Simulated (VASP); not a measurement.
# NiMoIrPdW (Cm) in VASP: notebook, part 2 of 2

VASP 6.6.1.

### 3 Single point, PBE, collinear spin, ferromagnetic start

This run uses another cell than the first one, of 14.54 Å³/atom.

The input, INCAR:

```
SYSTEM = NiMoIrPdW
PREC     = Accurate       ! precision mode
ENCUT    = 520            ! plane-wave cutoff, eV
EDIFF    = 1E-6           ! SCF threshold, eV
ISMEAR   = -1             ! smearing method
SIGMA    = 0.05           ! smearing width, eV
LREAL    = .FALSE.        ! projectors in reciprocal space
LASPH    = .TRUE.         ! aspherical terms in the spheres
NELM     = 150            ! most SCF steps
ALGO     = Fast           ! electronic algorithm
ISIF     = 2              ! what is computed and relaxed
LWAVE    = .FALSE.        ! write WAVECAR
LCHARG   = .FALSE.        ! write CHGCAR
ISPIN    = 2              ! spin polarisation
MAGMOM   = 1 1 0 0.6 0    ! initial moments
LORBIT   = 11             ! projections on sites
LMAXMIX  = 4              ! l up to which the mixer works
GGA      = PE             ! functional
NBANDS   = 40             ! bands
```

The input, KPOINTS:

```
regular mesh
0
G
  8 8 2
  0 0 0
```

The input, POSCAR:

```
NiMoIrPdW
1.0
    2.3453069986     -1.4180108031      0.0156982310
    2.3453069986      1.4180108031      0.0156982310
   -2.1756993392      0.0000000000     10.9139984000
Ni Mo Pd Ir W
1 1 1 1 1
Direct
    0.4978361784      0.4978361784      0.2953298429
    0.3229152546      0.3229152546      0.9122066911
    0.2458868501      0.2458868501      0.4904426308
    0.7517799280      0.7517799280      0.1086348215
    0.6815717889      0.6815717889      0.6933960137
```

Potentials or basis: VASP PAW PBE potentials, release 64 (Ni, Mo_sv, Pd, Ir, W_sv).

Launch:

```console
$ cat potpaw_PBE.64/Ni/POTCAR potpaw_PBE.64/Mo_sv/POTCAR potpaw_PBE.64/Pd/POTCAR potpaw_PBE.64/Ir/POTCAR potpaw_PBE.64/W_sv/POTCAR > POTCAR
$ mpirun -np 1 vasp_std > vasp.out
```

OUTCAR:

```text
SYSTEM = NiMoIrPdW
   PREC = Accurate
   ENCUT = 520
   EDIFF = 1E-6
   ISMEAR = -1
   LREAL = .FALSE.
   LASPH = .TRUE.
   NELM = 150
   ISIF = 2
   ISPIN = 2
   LORBIT = 11
   GGA = PE

 ion  position               nearest neighbor table
   1  0.498  0.498  0.295-   4 2.58   4 2.60   4 2.60   3 2.66   3 2.67   3 2.67
   2  0.323  0.323  0.912-   4 2.68   4 2.68   4 2.68   5 2.79   5 2.79   5 3.21
   3  0.246  0.246  0.490-   1 2.66   1 2.67   1 2.67   5 2.73   5 2.73   5 2.74
   4  0.752  0.752  0.109-   1 2.58   1 2.60   1 2.60   2 2.68   2 2.68   2 2.68
   5  0.682  0.682  0.693-   3 2.73   3 2.73   3 2.74   2 2.79   2 2.79   2 3.21

  LATTYP: Found a base centered monoclinic cell.
 ALAT       =     4.6907190716
 B/A-ratio  =     0.6046027406
 C/A-ratio  =     2.3725035926
 COS(beta)  =    -0.1889340830

  Lattice vectors:

 A1 = (   2.3453069986,  -1.4180108031,   0.0156982310)
 A2 = (   2.3453069986,   1.4180108031,   0.0156982310)
 A3 = (  -2.1756993392,   0.0000000000,  10.9139984000)

Analysis of symmetry for initial positions (statically):
=====================================================================
 Subroutine PRICEL returns:
 Original cell was already a primitive cell.

 Routine SETGRP: Setting up the symmetry group for a
 base centered monoclinic supercell.

 Subroutine GETGRP returns: Found  2 space group operations
 (whereof  2 operations were pure point group operations)
 out of a pool of  4 trial point group operations.

The static configuration has the point symmetry C_1h.

Analysis of symmetry for dynamics (positions and initial velocities):
=====================================================================
 Subroutine PRICEL returns:
 Original cell was already a primitive cell.

 Routine SETGRP: Setting up the symmetry group for a
 base centered monoclinic supercell.

 Subroutine GETGRP returns: Found  2 space group operations
 (whereof  2 operations were pure point group operations)
 out of a pool of  4 trial point group operations.

The dynamic configuration has the point symmetry C_1h.

[... 172 lines left out ...]
 fundamental gap:      0.0351871783
 Fermi energy:        10.5078019328

 spin component 1

 k-point     1 :       0.0000    0.0000    0.0000
  band No.  band energies     occupation
      1     -63.5542      1.00000
      2     -50.5473      1.00000
      3     -27.9353      1.00000
      4     -27.1834      1.00000
      5     -27.0944      1.00000
      6     -24.6827      1.00000
[... 1021 lines left out ...]
     39      19.3472      0.00000
     40      21.3532      0.00000

 [... further k-points ...]

 spin component 2

 k-point     1 :       0.0000    0.0000    0.0000
  band No.  band energies     occupation
      1     -63.5542      1.00000
      2     -50.5473      1.00000
      3     -27.9353      1.00000
      4     -27.1834      1.00000
      5     -27.0945      1.00000
      6     -24.6827      1.00000
[... 1021 lines left out ...]
     39      19.3471      0.00000
     40      21.3531      0.00000

 [... further k-points ...]

------------------------ aborting loop because EDIFF is reached ----------------------------------------

  FORCE on cell =-STRESS in cart. coord.  units (eV):
  Direction    XX          YY          ZZ          XY          YZ          ZX
  --------------------------------------------------------------------------------------
  -------------------------------------------------------------------------------------
  Total        1.0455916      1.0673961      1.0373430      0.0000000      0.0000000     -0.0018643
  in kB       23.0462586     23.5268598     22.8644480      0.0000000      0.0000000     -0.0410927
  external PRESSURE =      23.1458555 kB  Pullay stress =       0.0000000 kB

 VOLUME and BASIS-vectors are now :
 -----------------------------------------------------------------------------
  energy-cutoff  :      520.00
  volume of cell :       72.69
      direct lattice vectors                 reciprocal lattice vectors
     2.345306999 -1.418010803  0.015698231     0.212907615 -0.352606623  0.042443011
     2.345306999  1.418010803  0.015698231     0.212907615  0.352606623  0.042443011
    -2.175699339  0.000000000 10.913998400    -0.000612475  0.000000000  0.091503352

 POSITION                                       TOTAL-FORCE (eV/Angst)
 -----------------------------------------------------------------------------------
      1.69261      0.00000      3.23886        -0.000664      0.000000      0.018780
     -0.47002      0.00000      9.96596        -0.003236      0.000000     -0.006431
      0.08630      0.00000      5.36041        -0.000870      0.000000     -0.021372
      3.28995      0.00000      1.20924         0.003005      0.000000      0.015482
      1.68837      0.00000      7.58912         0.001766      0.000000     -0.006459
 -----------------------------------------------------------------------------------
    total drift:                               -0.000079     -0.000000      0.000192

  FREE ENERGIE OF THE ION-ELECTRON SYSTEM (eV)
  ---------------------------------------------------
  free  energy   TOTEN  =       -43.2843824009 eV

  energy  without entropy=      -43.2614752326  energy(sigma->0) =      -43.27292882

 total charge

# of ion       s       p       d       tot
------------------------------------------
    1        0.436   0.391   8.325   9.152
    2        2.376   6.215   3.959  12.550
    3        0.534   0.577   8.476   9.587
    4        0.698   0.697   6.964   8.359
    5        2.419   6.298   3.345  12.062
--------------------------------------------------
tot          6.462  14.178  31.069  51.709

 magnetization (x)

# of ion       s       p       d       tot
------------------------------------------
    1        0.000   0.000  -0.000  -0.000
    2       -0.000  -0.000  -0.000  -0.000
    3       -0.000   0.000  -0.000  -0.000
    4       -0.000   0.000   0.000   0.000
    5       -0.000  -0.000  -0.000  -0.000
--------------------------------------------------
tot         -0.000   0.000  -0.000  -0.000
```

Run time: 5.8 min. Hardware: 1 thread of Intel Xeon Platinum 8259CL at 2.50GHz (Skylake/Cascade Lake), shared host; peak memory 0.37 GiB.

Results:

```yaml
Free_energy: -43.2844 eV
Pressure: 2.3 GPa
Largest_force: 0.021 eV/Å
Net_moment: 0.00 μB per cell
Valence_electrons_inside_the_program's_atomic_spheres: Ni 9.15; Mo 12.55; Pd 9.59; Ir 8.36; W 12.06
```

Forces in eV/Å, atoms in the order of the input:
```
Ni  -0.001  0.000  0.019
Mo  -0.003  0.000 -0.006
Pd  -0.001  0.000 -0.021
Ir   0.003  0.000  0.015
W    0.002  0.000 -0.006
```

Levels at points of the mesh, in eV from the Fermi level:
Spin up:
| k point | band 26 | band 27 | band 28 | band 29 | band 30 | band 31 |
| --- | --- | --- | --- | --- | --- | --- |
| (0.00, 0.00, 0.00) | -0.87 | -0.84 | -0.78 | -0.71 | -0.55 | -0.21 |
| (0.50, 0.00, 0.00) | -0.38 | -0.20 | 0.86 | 1.33 | 1.37 | 1.64 |
| (0.50, 0.50, 0.00) | -0.15 | -0.07 | 0.30 | 1.12 | 1.12 | 1.80 |
| (0.00, 0.00, 0.50) | -1.40 | -0.94 | -0.88 | -0.52 | -0.48 | 0.02 |
| (0.50, 0.00, 0.50) | -0.20 | -0.14 | 0.75 | 0.87 | 1.08 | 1.67 |
| (0.50, 0.50, 0.50) | -0.15 | 0.23 | 0.60 | 0.86 | 1.11 | 1.91 |
Spin down:
```tsv
k point	band 24	band 25	band 26	band 27	band 28	band 29	band 30	band 31	band 32	band 33
(0.00, 0.00, 0.00)	-1.67	-1.23	-0.87	-0.84	-0.78	-0.71	-0.55	-0.21	0.03	0.38
(0.50, 0.00, 0.00)	-0.65	-0.51	-0.38	-0.20	0.86	1.33	1.37	1.64	1.93	2.44
(0.50, 0.50, 0.00)	-0.46	-0.37	-0.15	-0.07	0.30	1.12	1.12	1.80	2.85	2.97
(0.00, 0.00, 0.50)	-1.64	-1.54	-1.40	-0.94	-0.88	-0.52	-0.48	0.02	0.27	0.58
(0.50, 0.00, 0.50)	-0.60	-0.48	-0.20	-0.14	0.75	0.87	1.08	1.67	2.51	2.75
(0.50, 0.50, 0.50)	-0.45	-0.16	-0.15	0.23	0.60	0.86	1.11	1.91	2.64	2.84
```

Caveat: spin-orbit coupling is left out, which moves the levels of the heavy elements.
